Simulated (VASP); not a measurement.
## BN in VASP 6.6.1, single-point calculation

INCAR

```
LREAL = .FALSE.
NSW = 0
IBRION = -1
NELM = 98
ISMEAR = -1
NBANDS = 11
SIGMA = 0.02
ENCUT = 520
LASPH = .TRUE.
NELECT = 5
LWAVE = .FALSE.
LCHARG = .FALSE.
ISIF = 2
GGA = PE
PREC = Accurate
EDIFF = 1E-7
```

KPOINTS

```
KPOINTS created by Atomic Simulation Environment
0
Gamma
12 12 12
0 0 0
```

POSCAR

```
B  N
 1.0000000000000000
     0.0139804944000000    1.8007577048000001    1.8007577048000001
     1.8007577048000001    0.0139804944000000    1.8007577048000001
     1.8007577048000001    1.8007577048000001    0.0139804944000000
 B   N
   1   1
Cartesian
  0.0001900886880267  0.0001900886880267  0.0001900886880267
  0.9036838873119736  0.9036838873119736  0.9036838873119736
```

The recommended PBE PAW datasets give the neutral cell 8 valence electrons.

Command

```
mpirun -np 1 vasp_std
```

**Question.** Predict the outcome of this run.

**Answer.** It converged. Results: pressure -404.4 GPa; largest force 0.45 eV/Å.

OSZICAR

```
N       E                     dE             d eps       ncg     rms          rms(c)
DAV:   1    -0.146830944091E+02   -0.14683E+02   -0.26780E+03  4265   0.390E+02
DAV:   2    -0.271665677675E+02   -0.12483E+02   -0.12049E+02  4941   0.889E+01
DAV:   3    -0.274077994848E+02   -0.24123E+00   -0.23975E+00  4923   0.106E+01
DAV:   4    -0.274081072004E+02   -0.30772E-03   -0.30771E-03  4446   0.424E-01
DAV:   5    -0.274081075363E+02   -0.33581E-06   -0.33591E-06  4737   0.132E-02    0.111E+01
DAV:   6    -0.289899638320E+02   -0.15819E+01   -0.67745E+00  4536   0.121E+01    0.172E+00
DAV:   7    -0.290030883123E+02   -0.13124E-01   -0.19496E-01  4485   0.347E+00    0.892E-01
DAV:   8    -0.290147511347E+02   -0.11663E-01   -0.19578E-02  4455   0.108E+00    0.188E-01
DAV:   9    -0.290174127736E+02   -0.26616E-02   -0.21388E-03  4518   0.326E-01    0.833E-02
DAV:  10    -0.290174663278E+02   -0.53554E-04   -0.12418E-04  4657   0.764E-02    0.123E-02
DAV:  11    -0.290174641273E+02    0.22005E-05   -0.82151E-06  4485   0.177E-02    0.294E-03
DAV:  12    -0.290174644831E+02   -0.35581E-06   -0.79949E-07  4440   0.564E-03    0.121E-03
DAV:  13    -0.290174646176E+02   -0.13448E-06   -0.14036E-07  4616   0.227E-03    0.516E-04
DAV:  14    -0.290174646066E+02    0.10977E-07   -0.15320E-08  2124   0.628E-04
   1 F= -.29017465E+02 E0= -.29016907E+02  d E =-.111530E-02
```

These settings aren't sound, so the numbers aren't properties of the crystal.

The fault: wrong number of electrons.

On sound settings PBE gives a gap of 4.46 eV on its mesh and a pressure of 12.6 GPa for the intended cell.

Time and hardware: the VASP run behind this (2 atoms in its input) took 16 s on one MPI rank of Intel Xeon Platinum 8488C. The host was shared, so the time is rough.
